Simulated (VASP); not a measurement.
All values below come from PBE GGA, VASP's PBE PAW potentials (set 64) (plane waves; VASP 6.6.1).

VASP input:

File POSCAR:
```
MgSe
1
    0.0000000000     2.7520560148     2.7520560148
    2.7520560148     0.0000000000     2.7520560148
    2.7520560148     2.7520560148     0.0000000000
Mg Se
1 1
Direct
  0.0000000000   0.0000000000   0.0000000000
  0.5000000000   0.5000000000   0.5000000000
```

### INCAR
```
LREAL = .FALSE.
ISMEAR = 0   # Gaussian
GGA = PE   # PBE
ALGO = Normal   # blocked Davidson
LMAXMIX = 4
NELM = 100   # most electronic steps
NSW = 60
LWAVE = .FALSE.
PREC = Accurate
ISIF = 3   # ions, shape and volume
LASPH = .TRUE.   # aspherical one-centre terms
EDIFFG = -0.01   # ionic stop
IBRION = 2   # conjugate gradients
ENCUT = 480
EDIFF = 1E-6
SYSTEM = MgSe
LCHARG = .FALSE.
SIGMA = 0.05   # width (eV)
```

KPOINTS:
```
Automatic mesh
0
Gamma
8 8 8
0 0 0
```

POTCAR, in this order: Mg Se (PBE.64 set). Program: vasp_std.

Output of the run:

### OSZICAR
```
       N       E                     dE             d eps       ncg     rms          rms(c)
DAV:   1     0.241715619905E+02    0.24172E+02   -0.34770E+03   464   0.766E+02
DAV:   2    -0.688132863710E+01   -0.31053E+02   -0.29652E+02   648   0.100E+02
DAV:   3    -0.779893495462E+01   -0.91761E+00   -0.91761E+00   568   0.245E+01
DAV:   4    -0.780184664003E+01   -0.29117E-02   -0.29117E-02   696   0.158E+00
DAV:   5    -0.780185063398E+01   -0.39939E-05   -0.39939E-05   584   0.491E-02    0.294E+00
DAV:   6    -0.753484413553E+01    0.26701E+00   -0.57034E-01   512   0.351E+00    0.186E+00
DAV:   7    -0.749095864799E+01    0.43885E-01   -0.23377E-01   584   0.240E+00    0.929E-01
DAV:   8    -0.749037930612E+01    0.57934E-03   -0.95703E-03   536   0.713E-01    0.204E-01
DAV:   9    -0.749034400362E+01    0.35302E-04   -0.12660E-04   640   0.844E-02    0.123E-01
DAV:  10    -0.749036456591E+01   -0.20562E-04   -0.17352E-04   560   0.739E-02    0.272E-02
DAV:  11    -0.749035912376E+01    0.54422E-05   -0.22940E-05   528   0.236E-02    0.103E-02
DAV:  12    -0.749035924634E+01   -0.12258E-06   -0.20750E-06   432   0.849E-03
   1 F= -.74903592E+01 E0= -.74903592E+01  d E =-.749036E+01
```

**OUTCAR**
```
------------------------ aborting loop because EDIFF is reached ----------------------------------------
  FORCE on cell =-STRESS in cart. coord.  units (eV):
  Direction    XX          YY          ZZ          XY          YZ          ZX
  --------------------------------------------------------------------------------------
  Total        0.0034994      0.0034994      0.0034994      0.0000000      0.0000000      0.0000000
  in kB        0.1344931      0.1344931      0.1344931      0.0000000      0.0000000      0.0000000
  external PRESSURE =       0.1344931 kB  Pullay stress =       0.0000000 kB
  volume of cell :       41.69
      direct lattice vectors                 reciprocal lattice vectors
     0.000000000  2.752056015  2.752056015    -0.181682349  0.181682349  0.181682349
     2.752056015  0.000000000  2.752056015     0.181682349 -0.181682349  0.181682349
     2.752056015  2.752056015  0.000000000     0.181682349  0.181682349 -0.181682349
 POSITION                                       TOTAL-FORCE (eV/Angst)
 -----------------------------------------------------------------------------------
      0.00000      0.00000      0.00000        -0.000000      0.000000      0.000000
      2.75206      2.75206      2.75206         0.000000     -0.000000     -0.000000
 -----------------------------------------------------------------------------------
    total drift:                                0.000000      0.000000      0.000000
  FREE ENERGIE OF THE ION-ELECTRON SYSTEM (eV)
  ---------------------------------------------------
  free  energy   TOTEN  =        -7.4903592463 eV

  energy  without entropy=       -7.4903592463  energy(sigma->0) =       -7.49035925

 reached required accuracy - stopping structural energy minimisation
```
(Selected blocks of OUTCAR.)

File OUTCAR:
```
 val. band max:        2.9859574477   @ k =   0.0000   0.0000   0.0000

 cond. band min:       4.7387205256   @ k =   0.5000   0.5000   0.0000


 Fermi energy:         3.1902261122

 k-point     1 :       0.0000    0.0000    0.0000
  band No.  band energies     occupation
      1      -9.7999      2.00000
      2       2.9860      2.00000
      3       2.9860      2.00000
      4       2.9860      2.00000
      5       5.3909      0.00000
      6      10.4072      0.00000
      7      10.4072      0.00000
      8      10.4072      0.00000

 k-point     2 :       0.1250    0.0000    0.0000
  band No.  band energies     occupation
      1      -9.6738      2.00000
      2       1.7860      2.00000
      3       2.8911      2.00000
      4       2.8911      2.00000
      5       6.3673      0.00000
      6      10.0736      0.00000
      7      10.6148      0.00000
      8      10.6148      0.00000

 k-point     3 :       0.2500    0.0000    0.0000
  band No.  band energies     occupation
      1      -9.3372      2.00000
      2       0.0467      2.00000
      3       2.6852      2.00000
      4       2.6852      2.00000
      5       7.0088      0.00000
      6      10.0142      0.00000
      7      10.0142      0.00000
      8      10.6017      0.00000

 k-point     4 :       0.3750    0.0000    0.0000
  band No.  band energies     occupation
      1      -8.9381      2.00000
      2      -1.2917      2.00000
      3       2.5048      2.00000
      4       2.5048      2.00000
      5       6.8779      0.00000
      6       9.3004      0.00000
      7       9.3004      0.00000
      8      11.4328      0.00000

 k-point     5 :       0.5000    0.0000    0.0000
  band No.  band energies     occupation
      1      -8.7464      2.00000
      2      -1.8085      2.00000
      3       2.4361      2.00000
      4       2.4361      2.00000
      5       6.7770      0.00000
      6       9.0477      0.00000
      7       9.0477      0.00000
...
```

The structure comes from a computed database's MgSe entry (Fm-3m); how it stands against other phases isn't given here. It was relaxed first. The start is the result of an earlier pass.
